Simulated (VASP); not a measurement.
Output of a VASP run:

File OSZICAR:
```
       N       E                     dE             d eps       ncg     rms          rms(c)
DAV:   1     0.159217930934E+03    0.15922E+03   -0.11324E+04   512   0.131E+03
DAV:   2     0.269821258385E+01   -0.15652E+03   -0.15449E+03   600   0.362E+02
DAV:   3    -0.914353505796E+01   -0.11842E+02   -0.11684E+02   976   0.717E+01
DAV:   4    -0.939015998763E+01   -0.24662E+00   -0.24659E+00   784   0.959E+00
DAV:   5    -0.939748988650E+01   -0.73299E-02   -0.73298E-02   840   0.111E+00    0.991E+00
DAV:   6    -0.795740543266E+01    0.14401E+01   -0.38994E+00   560   0.104E+01    0.869E+00
DAV:   7    -0.786473765969E+01    0.92668E-01   -0.14123E+00   664   0.527E+00    0.591E+00
DAV:   8    -0.789544814813E+01   -0.30710E-01   -0.35097E-01   608   0.367E+00    0.140E+00
DAV:   9    -0.787926103101E+01    0.16187E-01   -0.11870E-01   616   0.174E+00    0.320E-01
DAV:  10    -0.788228879458E+01   -0.30278E-02   -0.82850E-03   592   0.542E-01    0.211E-01
DAV:  11    -0.788252911193E+01   -0.24032E-03   -0.63835E-04   776   0.141E-01    0.662E-02
DAV:  12    -0.788254797954E+01   -0.18868E-04   -0.19746E-04   648   0.879E-02    0.172E-02
DAV:  13    -0.788256351747E+01   -0.15538E-04   -0.28542E-05   648   0.318E-02    0.118E-02
DAV:  14    -0.788256586723E+01   -0.23498E-05   -0.48867E-06   552   0.140E-02    0.458E-03
DAV:  15    -0.788256622437E+01   -0.35714E-06   -0.10477E-06   504   0.562E-03
   1 F= 0.60095345E+00 E0= 0.60095345E+00  d E =0.600953E+00
       N       E                     dE             d eps       ncg     rms          rms(c)
DAV:   1    -0.785518145729E+01    0.27384E-01   -0.40532E-02   664   0.212E+00    0.293E-01
DAV:   2    -0.785407813171E+01    0.11033E-02   -0.35881E-03   776   0.591E-01    0.124E-01
DAV:   3    -0.785368715558E+01    0.39098E-03   -0.12315E-03   920   0.304E-01    0.109E-01
DAV:   4    -0.785371758363E+01   -0.30428E-04   -0.80649E-05   664   0.622E-02    0.407E-02
DAV:   5    -0.785372870961E+01   -0.11126E-04   -0.88904E-05   976   0.545E-02    0.142E-02
DAV:   6    -0.785372886092E+01   -0.15131E-06   -0.11647E-06   528   0.902E-03
   2 F= 0.60093422E+00 E0= 0.60093422E+00  d E =-.192269E-04
       N       E                     dE             d eps       ncg     rms          rms(c)
DAV:   1    -0.786700964277E+01   -0.13281E-01   -0.80716E-03   656   0.947E-01    0.131E-01
DAV:   2    -0.786679583910E+01    0.21380E-03   -0.72152E-04   768   0.263E-01    0.563E-02
DAV:   3    -0.786672008983E+01    0.75749E-04   -0.24425E-04   904   0.134E-01    0.497E-02
DAV:   4    -0.786672091724E+01   -0.82741E-06   -0.16559E-05   680   0.274E-02    0.184E-02
DAV:   5    -0.786671874088E+01    0.21764E-05   -0.18733E-05   952   0.252E-02    0.642E-03
DAV:   6    -0.786671849962E+01    0.24127E-06   -0.25829E-07   376   0.423E-03
   3 F= 0.60088596E+00 E0= 0.60088596E+00  d E =-.674869E-04
```

**OUTCAR**
```
------------------------ aborting loop because EDIFF is reached ----------------------------------------
  FORCE on cell =-STRESS in cart. coord.  units (eV):
  Direction    XX          YY          ZZ          XY          YZ          ZX
  --------------------------------------------------------------------------------------
  Total        8.4653402      8.4653402      8.4653402     -0.0000000      0.0000000      0.0000000
  in kB      199.9465188    199.9465188    199.9465188     -0.0000000      0.0000000      0.0000000
  external PRESSURE =      -0.0534812 kB  Pullay stress =     200.0000000 kB
  volume of cell :       67.83
      direct lattice vectors                 reciprocal lattice vectors
     0.000000000  3.236957903  3.236957903    -0.154466019  0.154466019  0.154466019
     3.236957903  0.000000000  3.236957903     0.154466019 -0.154466019  0.154466019
     3.236957903  3.236957903  0.000000000     0.154466019  0.154466019 -0.154466019
  FREE ENERGIE OF THE ION-ELECTRON SYSTEM (eV)
  ---------------------------------------------------
  free  energy   TOTEN  =        -7.8667184996 eV

  energy  without entropy=       -7.8667184996  energy(sigma->0) =       -7.86671850
  enthalpy is  TOTEN    =         0.6008859589 eV   P V=        8.4676044586

 reached required accuracy - stopping structural energy minimisation
```
(Selected blocks of OUTCAR.)

File POSCAR:
```
K2S
1
    0.0000000000     3.2389846319     3.2389846319
    3.2389846319    -0.0000000000     3.2389846319
    3.2389846319     3.2389846319     0.0000000000
K S
2 1
Direct
  0.2500000000   0.2500000000   0.2500000000
  0.7500000000   0.7500000000   0.7500000000
  0.0000000000   0.0000000000   0.0000000000
```

Problem. Write an INCAR and KPOINTS that could have produced this output.

Solution. Several could match; the one computed here: the input of the run itself, PBE GGA, plane waves, VASP's PBE PAW potentials (set 64).

File KPOINTS:
```
Regular mesh
0
G
 6 6 6
0 0 0
```

### INCAR
```
! general
SYSTEM   =  K2S
PREC     =  Accurate
ENCUT    =  500
LREAL    =  .FALSE.
LASPH    =  .TRUE.

! electronic loop
EDIFF    =  1E-6
NELM     =  100
ALGO     =  Normal

! smearing
ISMEAR   =  0
SIGMA    =  0.05

! functional
GGA      =  PE

! ions
IBRION   =  2
NSW      =  40
ISIF     =  3
EDIFFG   =  -0.02
PSTRESS  =  200

! output
LWAVE    =  .FALSE.
LCHARG   =  .FALSE.
```

POTCAR, in this order: K_sv S (PBE.64 set). Program: vasp_std.

The compound is K2S in the antifluorite structure. This run relaxes it under an external pressure of 20 GPa. Symmetry was kept, so distortions that lower it aren't found.
